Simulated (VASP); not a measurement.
All values below come from PBE GGA, VASP's PBE PAW potentials (set 64) (plane waves; VASP).

Input for VASP

File POSCAR:
```
Cu
1.0
  0.0000000000   1.8381350000   1.8061460000
  1.8182140000   0.0000000000   1.8061460000
  1.8182140000   1.8381350000   0.0000000000
Cu
1
Direct
  0.0000000000   0.0000000000   0.0000000000
```

INCAR:
```
AMIX = 0.05
BMIX = 3.0
NELM = 100   # most electronic steps
LASPH = .True.
ISMEAR = 1   # Methfessel-Paxton
EDIFF = 1E-6   # SCF stop (eV)
LMAXMIX = 4
SIGMA = 0.1   # width (eV)
PREC = Accurate
ALGO = Normal   # blocked Davidson
SYSTEM = Cu
LWAVE = .False.
GGA = PE
LCHARG = .False.
ISIF = 2
ENCUT = 400   # plane-wave cut-off (eV)
IMIX = 1
LREAL = .False.   # projection in real space or not
```

### KPOINTS
```
Automatic mesh
0
Gamma
15 15 15
0 0 0
```

POTCAR, in this order: Cu (PBE.64 set). Program: vasp_std.

Output of the run:

### OSZICAR
```
...
DAV:  12    -0.389874747226E+01    0.34293E-01   -0.17103E-02 10003   0.291E+00    0.298E+00
DAV:  13    -0.387252754913E+01    0.26220E-01   -0.12274E-02 10058   0.246E+00    0.266E+00
DAV:  14    -0.385215711232E+01    0.20370E-01   -0.88435E-03 10016   0.208E+00    0.239E+00
DAV:  15    -0.383606014601E+01    0.16097E-01   -0.64026E-03 10065   0.176E+00    0.216E+00
DAV:  16    -0.382311480447E+01    0.12945E-01   -0.46554E-03 10017   0.149E+00    0.196E+00
DAV:  17    -0.381251901404E+01    0.10596E-01   -0.34023E-03 10069   0.126E+00    0.179E+00
DAV:  18    -0.380369650576E+01    0.88225E-02   -0.24987E-03 10001   0.107E+00    0.164E+00
DAV:  19    -0.379623079037E+01    0.74657E-02   -0.18456E-03 10059   0.915E-01    0.151E+00
DAV:  20    -0.378981894603E+01    0.64118E-02   -0.13710E-03 10025   0.780E-01    0.140E+00
DAV:  21    -0.378423894151E+01    0.55800E-02   -0.10249E-03 10027   0.667E-01    0.130E+00
DAV:  22    -0.377932665609E+01    0.49123E-02   -0.77127E-04 10083   0.571E-01    0.122E+00
DAV:  23    -0.377495956715E+01    0.43671E-02   -0.58466E-04 10101   0.489E-01    0.114E+00
DAV:  24    -0.377104517040E+01    0.39144E-02   -0.44668E-04 10049   0.420E-01    0.107E+00
DAV:  25    -0.376751273798E+01    0.35324E-02   -0.34412E-04 10019   0.362E-01    0.101E+00
DAV:  26    -0.376430742338E+01    0.32053E-02   -0.26743E-04  9975   0.313E-01    0.954E-01
DAV:  27    -0.376138604509E+01    0.29214E-02   -0.20988E-04  9908   0.271E-01    0.904E-01
DAV:  28    -0.375871404780E+01    0.26720E-02   -0.16626E-04 10388   0.235E-01    0.859E-01
DAV:  29    -0.375626331741E+01    0.24507E-02   -0.13309E-04 11378   0.205E-01    0.817E-01
DAV:  30    -0.375401059842E+01    0.22527E-02   -0.10759E-04 12103   0.179E-01    0.778E-01
DAV:  31    -0.375193633897E+01    0.20743E-02   -0.87906E-05 12806   0.157E-01    0.743E-01
DAV:  32    -0.375002385953E+01    0.19125E-02   -0.72553E-05 13022   0.138E-01    0.710E-01
DAV:  33    -0.374825872494E+01    0.17651E-02   -0.60505E-05 13167   0.122E-01    0.679E-01
DAV:  34    -0.374662829783E+01    0.16304E-02   -0.50959E-05 13171   0.108E-01    0.650E-01
DAV:  35    -0.374512139114E+01    0.15069E-02   -0.43318E-05 12851   0.963E-02    0.624E-01
DAV:  36    -0.374372801255E+01    0.13934E-02   -0.37178E-05 12091   0.862E-02    0.598E-01
DAV:  37    -0.374243917517E+01    0.12888E-02   -0.32257E-05 11546   0.777E-02    0.574E-01
DAV:  38    -0.374124674430E+01    0.11924E-02   -0.28278E-05 10925   0.704E-02    0.552E-01
DAV:  39    -0.374014331882E+01    0.11034E-02   -0.24880E-05 10138   0.643E-02    0.530E-01
DAV:  40    -0.373912213918E+01    0.10212E-02   -0.22171E-05 10200   0.592E-02    0.510E-01
DAV:  41    -0.373817700486E+01    0.94513E-03   -0.19680E-05  9727   0.548E-02    0.491E-01
DAV:  42    -0.373730221863E+01    0.87479E-03   -0.17696E-05  9629   0.511E-02    0.472E-01
DAV:  43    -0.373649253097E+01    0.80969E-03   -0.15873E-05  9303   0.478E-02    0.455E-01
DAV:  44    -0.373574310704E+01    0.74942E-03   -0.14452E-05  9408   0.450E-02    0.438E-01
DAV:  45    -0.373504947730E+01    0.69363E-03   -0.13050E-05  9022   0.424E-02    0.422E-01
DAV:  46    -0.373440751108E+01    0.64197E-03   -0.11927E-05  9077   0.402E-02    0.407E-01
DAV:  47    -0.373381338723E+01    0.59412E-03   -0.10849E-05  8825   0.381E-02    0.392E-01
DAV:  48    -0.373326357003E+01    0.54982E-03   -0.99922E-06  9031   0.363E-02    0.378E-01
DAV:  49    -0.373275478292E+01    0.50879E-03   -0.90919E-06  8489   0.345E-02    0.365E-01
DAV:  50    -0.373228399682E+01    0.47079E-03   -0.84141E-06  8670   0.330E-02    0.352E-01
DAV:  51    -0.373184839934E+01    0.43560E-03   -0.77068E-06  8381   0.315E-02    0.339E-01
DAV:  52    -0.373144538408E+01    0.40302E-03   -0.71008E-06  7902   0.302E-02    0.327E-01
DAV:  53    -0.373107254514E+01    0.37284E-03   -0.66106E-06  8068   0.287E-02    0.316E-01
DAV:  54    -0.373072764461E+01    0.34490E-03   -0.60922E-06  7953   0.276E-02    0.305E-01
DAV:  55    -0.373040860518E+01    0.31904E-03   -0.55853E-06  7347   0.265E-02    0.294E-01
DAV:  56    -0.373011351575E+01    0.29509E-03   -0.52704E-06  7734   0.253E-02    0.284E-01
DAV:  57    -0.372984059404E+01    0.27292E-03   -0.48258E-06  7478   0.244E-02    0.274E-01
DAV:  58    -0.372958818776E+01    0.25241E-03   -0.44604E-06  7006   0.235E-02    0.265E-01
DAV:  59    -0.372935477458E+01    0.23341E-03   -0.41957E-06  7331   0.225E-02    0.256E-01
DAV:  60    -0.372913893705E+01    0.21584E-03   -0.38504E-06  7018   0.217E-02    0.247E-01
DAV:  61    -0.372893936089E+01    0.19958E-03   -0.35570E-06  6466   0.209E-02    0.238E-01
DAV:  62    -0.372875483923E+01    0.18452E-03   -0.33615E-06  6936   0.200E-02    0.230E-01
DAV:  63    -0.372858424097E+01    0.17060E-03   -0.30782E-06  6644   0.194E-02    0.222E-01
DAV:  64    -0.372842652610E+01    0.15771E-03   -0.28649E-06  6490   0.187E-02    0.215E-01
DAV:  65    -0.372828072936E+01    0.14580E-03   -0.26824E-06  6279   0.179E-02    0.207E-01
DAV:  66    -0.372814595816E+01    0.13477E-03   -0.24743E-06  6089   0.172E-02    0.200E-01
DAV:  67    -0.372802138324E+01    0.12457E-03   -0.23053E-06  5955   0.165E-02    0.194E-01
DAV:  68    -0.372790624076E+01    0.11514E-03   -0.21708E-06  6019   0.158E-02    0.187E-01
DAV:  69    -0.372779982136E+01    0.10642E-03   -0.20042E-06  5364   0.152E-02    0.181E-01
DAV:  70    -0.372770147042E+01    0.98351E-04   -0.18953E-06  5703   0.145E-02    0.175E-01
DAV:  71    -0.372761057927E+01    0.90891E-04   -0.17619E-06  5467   0.139E-02    0.169E-01
DAV:  72    -0.372752658544E+01    0.83994E-04   -0.16416E-06  5381   0.133E-02    0.163E-01
DAV:  73    -0.372744897174E+01    0.77614E-04   -0.15608E-06  5317   0.127E-02    0.158E-01
DAV:  74    -0.372737725365E+01    0.71718E-04   -0.14253E-06  4979   0.123E-02    0.152E-01
DAV:  75    -0.372731098518E+01    0.66268E-04   -0.13329E-06  5066   0.118E-02    0.147E-01
DAV:  76    -0.372724975711E+01    0.61228E-04   -0.12493E-06  4862   0.113E-02    0.142E-01
DAV:  77    -0.372719318544E+01    0.56572E-04   -0.11567E-06  4721   0.109E-02    0.138E-01
DAV:  78    -0.372714092068E+01    0.52265E-04   -0.10831E-06  4694   0.104E-02    0.133E-01
DAV:  79    -0.372709263460E+01    0.48286E-04   -0.10120E-06  4718   0.100E-02    0.129E-01
DAV:  80    -0.372704802822E+01    0.44606E-04   -0.94668E-07  4671   0.965E-03    0.124E-01
DAV:  81    -0.372700681984E+01    0.41208E-04   -0.87290E-07  4685   0.931E-03    0.120E-01
DAV:  82    -0.372696875206E+01    0.38068E-04   -0.81206E-07  4693   0.902E-03    0.116E-01
DAV:  83    -0.372693358588E+01    0.35166E-04   -0.75946E-07  4654   0.871E-03    0.112E-01
DAV:  84    -0.372690110381E+01    0.32482E-04   -0.70340E-07  4651   0.840E-03    0.109E-01
DAV:  85    -0.372687109830E+01    0.30006E-04   -0.65271E-07  4655   0.808E-03    0.105E-01
DAV:  86    -0.372684338384E+01    0.27714E-04   -0.61260E-07  4673   0.779E-03    0.102E-01
DAV:  87    -0.372681778556E+01    0.25598E-04   -0.56916E-07  4661   0.752E-03    0.983E-02
DAV:  88    -0.372679414100E+01    0.23645E-04   -0.52897E-07  4729   0.724E-03    0.950E-02
DAV:  89    -0.372677230250E+01    0.21839E-04   -0.49268E-07  4666   0.702E-03    0.919E-02
DAV:  90    -0.372675213317E+01    0.20169E-04   -0.45649E-07  4636   0.677E-03    0.889E-02
DAV:  91    -0.372673350287E+01    0.18630E-04   -0.42567E-07  4628   0.654E-03    0.860E-02
DAV:  92    -0.372671629783E+01    0.17205E-04   -0.39494E-07  4649   0.631E-03    0.832E-02
DAV:  93    -0.372670040736E+01    0.15890E-04   -0.36658E-07  4623   0.609E-03    0.805E-02
DAV:  94    -0.372668573131E+01    0.14676E-04   -0.34273E-07  4621   0.587E-03    0.778E-02
DAV:  95    -0.372667217724E+01    0.13554E-04   -0.32043E-07  4620   0.565E-03    0.753E-02
DAV:  96    -0.372665965965E+01    0.12518E-04   -0.29958E-07  4650   0.547E-03    0.728E-02
DAV:  97    -0.372664809883E+01    0.11561E-04   -0.27507E-07  4631   0.526E-03    0.705E-02
DAV:  98    -0.372663742242E+01    0.10676E-04   -0.25734E-07  4639   0.510E-03    0.682E-02
DAV:  99    -0.372662756282E+01    0.98596E-05   -0.23835E-07  4619   0.493E-03    0.660E-02
DAV: 100    -0.372661845589E+01    0.91069E-05   -0.22174E-07  4632   0.478E-03
   1 F= -.37266185E+01 E0= -.37265230E+01  d E =-.286264E-03
```

### OUTCAR
```
------------------------ aborting loop EDIFF was not reached (unconverged)  ----------------------------
  FORCE on cell =-STRESS in cart. coord.  units (eV):
  Direction    XX          YY          ZZ          XY          YZ          ZX
  --------------------------------------------------------------------------------------
  Total        0.0811538      0.0159668      0.0980213      0.0000000      0.0000000      0.0000000
  in kB       10.7699580      2.1189606     13.0084528      0.0000000      0.0000000      0.0000000
  external PRESSURE =       8.6324571 kB  Pullay stress =       0.0000000 kB
  volume of cell :       12.07
      direct lattice vectors                 reciprocal lattice vectors
     0.000000000  1.838135000  1.806146000    -0.274995133  0.272014841  0.276832548
     1.818214000  0.000000000  1.806146000     0.274995133 -0.272014841  0.276832548
     1.818214000  1.838135000  0.000000000     0.274995133  0.272014841 -0.276832548
 POSITION                                       TOTAL-FORCE (eV/Angst)
 -----------------------------------------------------------------------------------
      0.00000      0.00000      0.00000         0.000000     -0.000000      0.000000
 -----------------------------------------------------------------------------------
    total drift:                                0.000000     -0.000000      0.000000
  FREE ENERGIE OF THE ION-ELECTRON SYSTEM (eV)
  ---------------------------------------------------
  free  energy   TOTEN  =        -3.7266184559 eV

  energy  without entropy=       -3.7263321921  energy(sigma->0) =       -3.72652303
```
(Selected blocks of OUTCAR.)

stdout:
```
...
DAV:  81    -0.372700681984E+01    0.41208E-04   -0.87290E-07  4685   0.931E-03    0.120E-01
DAV:  82    -0.372696875206E+01    0.38068E-04   -0.81206E-07  4693   0.902E-03    0.116E-01
DAV:  83    -0.372693358588E+01    0.35166E-04   -0.75946E-07  4654   0.871E-03    0.112E-01
DAV:  84    -0.372690110381E+01    0.32482E-04   -0.70340E-07  4651   0.840E-03    0.109E-01
DAV:  85    -0.372687109830E+01    0.30006E-04   -0.65271E-07  4655   0.808E-03    0.105E-01
DAV:  86    -0.372684338384E+01    0.27714E-04   -0.61260E-07  4673   0.779E-03    0.102E-01
DAV:  87    -0.372681778556E+01    0.25598E-04   -0.56916E-07  4661   0.752E-03    0.983E-02
DAV:  88    -0.372679414100E+01    0.23645E-04   -0.52897E-07  4729   0.724E-03    0.950E-02
DAV:  89    -0.372677230250E+01    0.21839E-04   -0.49268E-07  4666   0.702E-03    0.919E-02
DAV:  90    -0.372675213317E+01    0.20169E-04   -0.45649E-07  4636   0.677E-03    0.889E-02
DAV:  91    -0.372673350287E+01    0.18630E-04   -0.42567E-07  4628   0.654E-03    0.860E-02
DAV:  92    -0.372671629783E+01    0.17205E-04   -0.39494E-07  4649   0.631E-03    0.832E-02
DAV:  93    -0.372670040736E+01    0.15890E-04   -0.36658E-07  4623   0.609E-03    0.805E-02
DAV:  94    -0.372668573131E+01    0.14676E-04   -0.34273E-07  4621   0.587E-03    0.778E-02
DAV:  95    -0.372667217724E+01    0.13554E-04   -0.32043E-07  4620   0.565E-03    0.753E-02
DAV:  96    -0.372665965965E+01    0.12518E-04   -0.29958E-07  4650   0.547E-03    0.728E-02
DAV:  97    -0.372664809883E+01    0.11561E-04   -0.27507E-07  4631   0.526E-03    0.705E-02
DAV:  98    -0.372663742242E+01    0.10676E-04   -0.25734E-07  4639   0.510E-03    0.682E-02
DAV:  99    -0.372662756282E+01    0.98596E-05   -0.23835E-07  4619   0.493E-03    0.660E-02
DAV: 100    -0.372661845589E+01    0.91069E-05   -0.22174E-07  4632   0.478E-03

 -----------------------------------------------------------------------------
|                                                                             |
|           W    W    AA    RRRRR   N    N  II  N    N   GGGG   !!!           |
|           W    W   A  A   R    R  NN   N  II  NN   N  G    G  !!!           |
|           W    W  A    A  R    R  N N  N  II  N N  N  G       !!!           |
|           W WW W  AAAAAA  RRRRR   N  N N  II  N  N N  G  GGG   !            |
|           WW  WW  A    A  R   R   N   NN  II  N   NN  G    G                |
|           W    W  A    A  R    R  N    N  II  N    N   GGGG   !!!           |
|                                                                             |
|     The electronic self-consistency was not achieved in the given           |
|     number of steps (NELM). The forces and other quantities evaluated       |
|     might not be reliable so examine the results carefully. If you find     |
|     spurious results, we suggest increasing NELM, if you were close to      |
|     convergence or switching to a different ALGO or adjusting the           |
|     density mixing parameters otherwise.                                    |
|                                                                             |
 -----------------------------------------------------------------------------

   1 F= -.37266185E+01 E0= -.37265230E+01  d E =-.286264E-03
```

The run did not converge; its last values are not results.

The crystal is fcc Cu with its cell slightly strained to a face-centred orthorhombic one (Fmmm). The cell was not relaxed at this level. The run is one of a series of settings (AMIX = 0.05, BMIX = 3.0, IMIX = 1 against the base run), some of them coarse on purpose.
